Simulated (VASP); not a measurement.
Computed with PBE GGA, VASP's PBE PAW potentials (set 64) (plane waves; VASP).

The input files of a VASP run:

### POSCAR
```
Bi2S3
1
   11.4985230000     0.0000000000     0.0000000000
    0.0000000000     3.9650080000     0.0000000000
    0.0000000000     0.0000000000    11.0691030000
Bi S
8 12
Direct
  0.0175500000   0.2500000000   0.3263400000
  0.9824500000   0.7500000000   0.6736600000
  0.4824500000   0.7500000000   0.8263400000
  0.5175500000   0.2500000000   0.1736600000
  0.1564700000   0.7500000000   0.0326400000
  0.8435300000   0.2500000000   0.9673600000
  0.3435300000   0.2500000000   0.5326400000
  0.6564700000   0.7500000000   0.4673600000
  0.4517900000   0.7500000000   0.3712500000
  0.5482100000   0.2500000000   0.6287500000
  0.0482100000   0.2500000000   0.8712500000
  0.9517900000   0.7500000000   0.1287500000
  0.1216000000   0.7500000000   0.4435500000
  0.8784000000   0.2500000000   0.5564500000
  0.3784000000   0.2500000000   0.9435500000
  0.6216000000   0.7500000000   0.0564500000
  0.7106400000   0.2500000000   0.3086600000
  0.2893600000   0.7500000000   0.6913400000
  0.7893600000   0.7500000000   0.8086600000
  0.2106400000   0.2500000000   0.1913400000
```

File KPOINTS:
```
kpoints
0
gamma
2 6 2
```

INCAR:
```
SYSTEM = Bi2S3
PREC = Accurate; ENCUT = 300; LREAL = Auto
LASPH = T
EDIFF = 1E-6; NELM = 100; ALGO = Normal
LMAXMIX = 4
ISMEAR = 0; SIGMA = 0.01
GGA = PE
ISIF = 2
LWAVE = F; LCHARG = F
```

POTCAR, in this order: Bi_d S (PBE.64 set). Program: vasp_std.

Output

OSZICAR:
```
       N       E                     dE             d eps       ncg     rms          rms(c)
DAV:   1     0.182017473034E+04    0.18202E+04   -0.67380E+04  3736   0.124E+03
DAV:   2     0.176866259414E+03   -0.16433E+04   -0.15879E+04  3984   0.385E+02
DAV:   3    -0.765707583467E+02   -0.25344E+03   -0.24332E+03  4473   0.174E+02
DAV:   4    -0.921976428306E+02   -0.15627E+02   -0.15384E+02  4264   0.431E+01
DAV:   5    -0.930887668665E+02   -0.89112E+00   -0.88854E+00  5248   0.927E+00    0.175E+01
DAV:   6    -0.872848340378E+02    0.58039E+01   -0.12636E+01  4816   0.109E+01    0.125E+01
DAV:   7    -0.873750258305E+02   -0.90192E-01   -0.31975E+00  4528   0.360E+00    0.655E+00
DAV:   8    -0.873848319656E+02   -0.98061E-02   -0.35119E-01  4840   0.251E+00    0.960E-01
DAV:   9    -0.873741897490E+02    0.10642E-01   -0.60386E-02  4784   0.939E-01    0.467E-01
DAV:  10    -0.873752187946E+02   -0.10290E-02   -0.97963E-03  4728   0.271E-01    0.219E-01
DAV:  11    -0.873759900279E+02   -0.77123E-03   -0.85276E-04  4280   0.105E-01    0.139E-01
DAV:  12    -0.873760613220E+02   -0.71294E-04   -0.29981E-04  4648   0.628E-02    0.299E-02
DAV:  13    -0.873761168894E+02   -0.55567E-04   -0.97605E-05  4112   0.304E-02    0.256E-02
DAV:  14    -0.873761263427E+02   -0.94533E-05   -0.12320E-05  3784   0.940E-03    0.128E-02
DAV:  15    -0.873761307585E+02   -0.44158E-05   -0.79204E-06  3400   0.912E-03    0.621E-03
DAV:  16    -0.873761309692E+02   -0.21070E-06   -0.95601E-07  2688   0.390E-03
   1 F= -.87376131E+02 E0= -.87376131E+02  d E =-.267703E-11
```

### OUTCAR
```
------------------------ aborting loop because EDIFF is reached ----------------------------------------
  FORCE on cell =-STRESS in cart. coord.  units (eV):
  Direction    XX          YY          ZZ          XY          YZ          ZX
  --------------------------------------------------------------------------------------
  Total        8.1089406      8.8150539      8.0844486      0.0000000      0.0000000      0.0000000
  in kB       25.7440072     27.9857532     25.6662508      0.0000000      0.0000000      0.0000000
  external PRESSURE =      26.4653371 kB  Pullay stress =       0.0000000 kB
  volume of cell :      504.66
      direct lattice vectors                 reciprocal lattice vectors
    11.498523000  0.000000000  0.000000000     0.086967691  0.000000000  0.000000000
     0.000000000  3.965008000  0.000000000     0.000000000  0.252206301  0.000000000
     0.000000000  0.000000000 11.069103000     0.000000000  0.000000000  0.090341557
 POSITION                                       TOTAL-FORCE (eV/Angst)
 -----------------------------------------------------------------------------------
      0.20180      0.99125      3.61229        -0.316397     -0.000000     -0.089459
     11.29672      2.97376      7.45681         0.316397      0.000000      0.089459
      5.54746      2.97376      9.14684         0.316397      0.000000     -0.089459
      5.95106      0.99125      1.92226        -0.316397     -0.000000      0.089459
      1.79917      2.97376      0.36130         0.253211      0.000000     -0.244000
      9.69935      0.99125     10.70781        -0.253211      0.000000      0.244000
      3.95009      0.99125      5.89585        -0.253211     -0.000000     -0.244000
      7.54844      2.97376      5.17326         0.253211      0.000000      0.244000
      5.19492      2.97376      4.10940        -0.222534     -0.000000     -0.154988
      6.30361      0.99125      6.95970         0.222534      0.000000      0.154988
      0.55434      0.99125      9.64396         0.222534      0.000000     -0.154988
     10.94418      2.97376      1.42515        -0.222534      0.000000      0.154988
      1.39822      2.97376      4.90970         0.253419     -0.000000      0.163184
     10.10030      0.99125      6.15940        -0.253419      0.000000     -0.163184
      4.35104      0.99125     10.44425        -0.253419      0.000000      0.163184
      7.14748      2.97376      0.62485         0.253419      0.000000     -0.163184
      8.17131      0.99125      3.41659         0.296597      0.000000     -0.130693
      3.32721      2.97376      7.65251        -0.296597      0.000000      0.130693
      9.07647      2.97376      8.95114        -0.296597      0.000000     -0.130693
      2.42205      0.99125      2.11796         0.296597     -0.000000      0.130693
 -----------------------------------------------------------------------------------
    total drift:                               -0.000000     -0.000000      0.000000
  FREE ENERGIE OF THE ION-ELECTRON SYSTEM (eV)
  ---------------------------------------------------
  free  energy   TOTEN  =       -87.3761309692 eV

  energy  without entropy=      -87.3761309692  energy(sigma->0) =      -87.37613097
```
(Selected blocks of OUTCAR.)

At this cut-off the stress carries a Pulay error, which pulls relaxed volumes low.

The structure comes from a computed database's Bi2S3 entry (Pnma), with its cell scaled. Neither cell nor atoms were relaxed afterwards, so the pressure and forces are those of the scaled cell. The run is one of a series of settings (KPOINTS 2×6×2 Γ-centred mesh against the base run), some of them coarse on purpose.
